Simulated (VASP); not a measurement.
These are LDA (Ceperley-Alder, Perdew-Zunger), VASP's LDA PAW potentials (set 64) (plane waves; VASP) values and carry that method's errors.

VASP ran on this input.

File KPOINTS:
```
Regular mesh
0
gamma
12 12 12
0 0 0
```

**INCAR**
```
ALGO=Normal
EDIFF=1E-6
EDIFFG=-0.02
ENCUT=500
IBRION=2
ISIF=3
ISMEAR=1
LASPH=.TRUE.
LCHARG=.FALSE.
LREAL=.FALSE.
LWAVE=.FALSE.
NELM=100
NSW=40
PREC=Accurate
PSTRESS=300
SIGMA=0.1
SYSTEM=Si
```

File POSCAR:
```
Si
1.0
  0.0000000000   2.5239089896   2.5239089896
  2.5239089896   0.0000000000   2.5239089896
  2.5239089896   2.5239089896   0.0000000000
Si
2
Cartesian
  0.0000000000   2.5239089896   2.5239089896
  1.2619544948   1.2619544948   1.2619544948
```

POTCAR, in this order: Si (LDA.64 set). Program: vasp_std.

Output of the run:

**OSZICAR**
```
       N       E                     dE             d eps       ncg     rms          rms(c)
DAV:   1     0.639836058575E+01    0.63984E+01   -0.33644E+03  1152   0.769E+02
DAV:   2    -0.115661716534E+02   -0.17965E+02   -0.17426E+02  1792   0.864E+01
DAV:   3    -0.117853204863E+02   -0.21915E+00   -0.21915E+00  1400   0.120E+01
DAV:   4    -0.117863317543E+02   -0.10113E-02   -0.10113E-02  1944   0.910E-01
DAV:   5    -0.117863322525E+02   -0.49820E-06   -0.49876E-06  1504   0.174E-02    0.663E+00
DAV:   6    -0.114707283027E+02    0.31560E+00   -0.24885E-01  1256   0.261E+00    0.406E+00
DAV:   7    -0.113460589361E+02    0.12467E+00   -0.37442E-01  1384   0.324E+00    0.578E-01
DAV:   8    -0.113457756414E+02    0.28329E-03   -0.11372E-02  1360   0.808E-01    0.976E-02
DAV:   9    -0.113457017742E+02    0.73867E-04   -0.46752E-04  1744   0.139E-01    0.725E-02
DAV:  10    -0.113457016946E+02    0.79574E-07   -0.23146E-05  1576   0.346E-02    0.671E-02
DAV:  11    -0.113457016937E+02    0.94747E-09   -0.77136E-07  1072   0.750E-03
   1 F= -.53247972E+01 E0= -.53248333E+01  d E =-.532480E+01
```

File OUTCAR:
```
------------------------ aborting loop because EDIFF is reached ----------------------------------------
  FORCE on cell =-STRESS in cart. coord.  units (eV):
  Direction    XX          YY          ZZ          XY          YZ          ZX
  --------------------------------------------------------------------------------------
  Total        6.0190549      6.0190549      6.0190549     -0.0000000     -0.0000000      0.0000000
  in kB      299.9078430    299.9078430    299.9078430     -0.0000000     -0.0000000      0.0000000
  external PRESSURE =      -0.0921570 kB  Pullay stress =     300.0000000 kB
  volume of cell :       32.16
      direct lattice vectors                 reciprocal lattice vectors
     0.000000000  2.523908990  2.523908990    -0.198105400  0.198105400  0.198105400
     2.523908990  0.000000000  2.523908990     0.198105400 -0.198105400  0.198105400
     2.523908990  2.523908990  0.000000000     0.198105400  0.198105400 -0.198105400
 POSITION                                       TOTAL-FORCE (eV/Angst)
 -----------------------------------------------------------------------------------
      0.00000      0.00000      0.00000         0.000000      0.000000      0.000000
      1.26195      1.26195      1.26195        -0.000000     -0.000000     -0.000000
 -----------------------------------------------------------------------------------
    total drift:                                0.000000      0.000000     -0.000000
  FREE ENERGIE OF THE ION-ELECTRON SYSTEM (eV)
  ---------------------------------------------------
  free  energy   TOTEN  =       -11.3457016937 eV

  energy  without entropy=      -11.3458100870  energy(sigma->0) =      -11.34573782
  enthalpy is  TOTEN    =        -5.3247971834 eV   P V=        6.0209045103

 reached required accuracy - stopping structural energy minimisation
```
(Selected blocks of OUTCAR.)

The compound is Si in the diamond structure. It was relaxed first under an external pressure of 30 GPa. Real silicon turns into denser, metallic phases well below this pressure, so the compressed diamond structure is hypothetical here; the relaxation keeps its symmetry and can't leave it.
